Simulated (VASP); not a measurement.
Data:

```
Mg13S14
1.0
    0.00000     8.53792     8.53792
    8.53792     0.00000     8.53792
    8.53792     8.53792     0.00000
Mg S
26 28
Cartesian
  0.00000   0.00000   0.00000
  2.84597   2.84597   0.00000
  5.69195   5.69195   0.00000
  2.84597   0.00000   2.84597
  5.69194   2.84597   2.84597
  8.53792   5.69195   2.84597
  5.69195   0.00000   5.69195
  8.53792   2.84597   5.69195
 11.38389   5.69195   5.69195
  0.00000   2.84597   2.84597
  2.84597   5.69194   2.84597
  5.69195   8.53792   2.84597
  2.84597   2.84597   5.69194
  5.69194   5.69194   5.69194
  5.69195   2.84597   8.53792
  8.53792   5.69194   8.53792
 11.38389   8.53792   8.53792
  0.00000   5.69195   5.69195
  2.84597   8.53792   5.69195
  5.69195  11.38389   5.69195
  2.84597   5.69195   8.53792
  5.69194   8.53792   8.53792
  8.53792  11.38389   8.53792
  5.69195   5.69195  11.38389
  8.53792   8.53792  11.38389
 11.38389  11.38389  11.38389
  4.26896   4.26896   4.26896
  7.06769   7.10404   4.25940
 10.00372   9.94333   4.24415
  7.11493   4.26896   7.11493
  9.93430   7.15071   7.11201
 12.80687   9.96090   7.11493
  9.96090   4.26896   9.96090
 12.80687   7.11493   9.96090
 15.65285   9.96090   9.96090
  4.26896   7.11493   7.11493
  7.08171   9.91161   7.14004
  9.96090  12.80687   7.11493
  7.11493   7.11493   9.96090
  9.96090   9.96090   9.96090
  8.50796   8.50056   5.66378
 12.80687  12.80687   9.96090
  9.96090   7.11493  12.80687
 12.80687   9.96090  12.80687
 15.65285  12.80687  12.80687
  4.26896   9.96090   9.96090
  7.11493  12.80687   9.96090
  9.96090  15.65285   9.96090
  7.11493   9.96090  12.80687
  9.96090  12.80687  12.80687
 12.80687  15.65285  12.80687
  9.96090   9.96090  15.65285
 12.80687  12.80687  15.65285
 15.65285  15.65285  15.65285
```
Cell charge -1.

These are PBE GGA, VASP's PBE PAW potentials (set 64) (plane waves; VASP) values and carry that method's errors. Numerical set-up: PREC = Normal, LREAL = Auto, ISYM = 0, NELECT = 221.0, EDIFF = 1E-5, 400 eV cut-off, 1×1×1 Γ-centred mesh, Gaussian smearing of 0.050 eV, potentials Mg S. The cell's moment is fixed (NUPDOWN = 1).

The cell is charged, with a uniform compensating background. The supercell is sampled at Γ alone, which is coarse: total energies, pressure and levels can be off, energies of defects by several tenths of an eV. The run has a spin-polarised start.

### Question
The ions are relaxed. Which structure does the run end with?

### Answer

```
Mg13S14
1.0
    0.00000     8.53792     8.53792
    8.53792     0.00000     8.53792
    8.53792     8.53792     0.00000
Mg S
26 28
Direct
  0.00294   0.99980   0.99829
  0.00114   0.99758   0.33631
  0.00082   0.99672   0.66451
  0.00438   0.33125   0.99857
  0.00367   0.32759   0.33409
  0.00043   0.33230   0.66607
  0.00218   0.66494   0.99945
  0.00107   0.66561   0.33265
  0.99720   0.65503   0.67261
  0.33525   0.00259   0.99617
  0.33693   0.99848   0.33227
  0.33453   0.99909   0.66762
  0.33676   0.32706   0.99877
  0.33595   0.32721   0.33728
  0.33511   0.66268   0.00329
  0.34121   0.67058   0.32046
  0.34238   0.66838   0.67248
  0.66938   0.99776   0.99883
  0.66863   0.99815   0.33481
  0.66683   0.00597   0.66357
  0.66887   0.32987   0.00115
  0.66924   0.32535   0.34217
  0.66849   0.32502   0.66410
  0.66724   0.66601   0.00069
  0.66968   0.66296   0.33405
  0.66568   0.66659   0.66736
  0.25422   0.24746   0.24865
  0.24295   0.24143   0.58072
  0.24756   0.24585   0.92544
  0.25197   0.57937   0.25304
  0.23965   0.62955   0.56797
  0.25284   0.57904   0.91952
  0.25261   0.91788   0.24737
  0.25247   0.91532   0.58212
  0.25282   0.91169   0.91839
  0.58631   0.24754   0.25034
  0.58700   0.24705   0.58296
  0.58711   0.24712   0.91653
  0.58787   0.57915   0.24991
  0.58827   0.57866   0.58393
  0.23644   0.42658   0.65719
  0.58467   0.58095   0.91787
  0.58765   0.91310   0.24987
  0.58406   0.91465   0.58452
  0.58534   0.91437   0.91672
  0.91968   0.24689   0.24939
  0.91831   0.24624   0.58357
  0.91767   0.24903   0.91664
  0.92032   0.57968   0.24947
  0.91262   0.58286   0.58115
  0.91515   0.58191   0.92080
  0.91963   0.91523   0.24881
  0.91697   0.90913   0.58593
  0.92036   0.91447   0.91573
```
Cell charge -1. The cell ends with 1.00 μB, on the first 30 sites 0.00 0.00 0.00 0.00 0.00 0.00 0.00 0.00 0.00 0.00 0.00 0.01 0.00 0.00 0.00 0.01 0.01 0.00 0.00 0.00 0.00 0.00 0.00 0.00 0.00 0.00 0.01 0.09 0.12 0.00 μB.

### Question
How much energy does the relaxation gain?

### Answer
The energy (σ→0) changes by -43.2 meV/atom, in 45 ionic steps, and ends at -221.4565 eV. The first 25 steps:

```json
[
 {"step": "1", "E(σ→0) (eV)": "-219.1240", "max force (eV/Å)": "1.432", "pressure (GPa)": "1.84", "volume (Å³)": "1244.76"},
 {"step": "2", "E(σ→0) (eV)": "-219.4717", "max force (eV/Å)": "0.949", "pressure (GPa)": "1.86", "volume (Å³)": "1244.76"},
 {"step": "3", "E(σ→0) (eV)": "-219.6505", "max force (eV/Å)": "0.412", "pressure (GPa)": "1.94", "volume (Å³)": "1244.76"},
 {"step": "4", "E(σ→0) (eV)": "-219.6522", "max force (eV/Å)": "0.432", "pressure (GPa)": "1.96", "volume (Å³)": "1244.76"},
 {"step": "5", "E(σ→0) (eV)": "-219.7630", "max force (eV/Å)": "0.666", "pressure (GPa)": "1.96", "volume (Å³)": "1244.76"},
 {"step": "6", "E(σ→0) (eV)": "-219.8510", "max force (eV/Å)": "1.213", "pressure (GPa)": "1.95", "volume (Å³)": "1244.76"},
 {"step": "7", "E(σ→0) (eV)": "-219.9847", "max force (eV/Å)": "2.519", "pressure (GPa)": "1.91", "volume (Å³)": "1244.76"},
 {"step": "8", "E(σ→0) (eV)": "-220.4644", "max force (eV/Å)": "2.359", "pressure (GPa)": "1.88", "volume (Å³)": "1244.76"},
 {"step": "9", "E(σ→0) (eV)": "-220.5131", "max force (eV/Å)": "1.096", "pressure (GPa)": "2.07", "volume (Å³)": "1244.76"},
 {"step": "10", "E(σ→0) (eV)": "-220.6226", "max force (eV/Å)": "1.498", "pressure (GPa)": "1.96", "volume (Å³)": "1244.76"},
 {"step": "11", "E(σ→0) (eV)": "-220.6971", "max force (eV/Å)": "1.198", "pressure (GPa)": "1.99", "volume (Å³)": "1244.76"},
 {"step": "12", "E(σ→0) (eV)": "-220.7587", "max force (eV/Å)": "0.802", "pressure (GPa)": "2.13", "volume (Å³)": "1244.76"},
 {"step": "13", "E(σ→0) (eV)": "-220.7685", "max force (eV/Å)": "0.808", "pressure (GPa)": "2.08", "volume (Å³)": "1244.76"},
 {"step": "14", "E(σ→0) (eV)": "-220.8375", "max force (eV/Å)": "0.704", "pressure (GPa)": "2.08", "volume (Å³)": "1244.76"},
 {"step": "15", "E(σ→0) (eV)": "-220.9925", "max force (eV/Å)": "0.609", "pressure (GPa)": "2.06", "volume (Å³)": "1244.76"},
 {"step": "16", "E(σ→0) (eV)": "-221.0505", "max force (eV/Å)": "0.799", "pressure (GPa)": "2.09", "volume (Å³)": "1244.76"},
 {"step": "17", "E(σ→0) (eV)": "-221.0708", "max force (eV/Å)": "0.632", "pressure (GPa)": "2.07", "volume (Å³)": "1244.76"},
 {"step": "18", "E(σ→0) (eV)": "-221.1316", "max force (eV/Å)": "0.552", "pressure (GPa)": "2.05", "volume (Å³)": "1244.76"},
 {"step": "19", "E(σ→0) (eV)": "-221.2479", "max force (eV/Å)": "0.448", "pressure (GPa)": "1.97", "volume (Å³)": "1244.76"},
 {"step": "20", "E(σ→0) (eV)": "-221.1625", "max force (eV/Å)": "0.808", "pressure (GPa)": "1.85", "volume (Å³)": "1244.76"},
 {"step": "21", "E(σ→0) (eV)": "-221.2677", "max force (eV/Å)": "0.487", "pressure (GPa)": "1.94", "volume (Å³)": "1244.76"},
 {"step": "22", "E(σ→0) (eV)": "-221.3267", "max force (eV/Å)": "0.304", "pressure (GPa)": "1.85", "volume (Å³)": "1244.76"},
 {"step": "23", "E(σ→0) (eV)": "-221.3377", "max force (eV/Å)": "0.473", "pressure (GPa)": "1.80", "volume (Å³)": "1244.76"},
 {"step": "24", "E(σ→0) (eV)": "-221.3689", "max force (eV/Å)": "0.286", "pressure (GPa)": "1.79", "volume (Å³)": "1244.76"},
 {"step": "25", "E(σ→0) (eV)": "-221.3811", "max force (eV/Å)": "0.352", "pressure (GPa)": "1.79", "volume (Å³)": "1244.76"}
]
```

The cell is a supercell of zincblende MgS (not the rock-salt ground state) with a defect: S_Mg, charge -1.
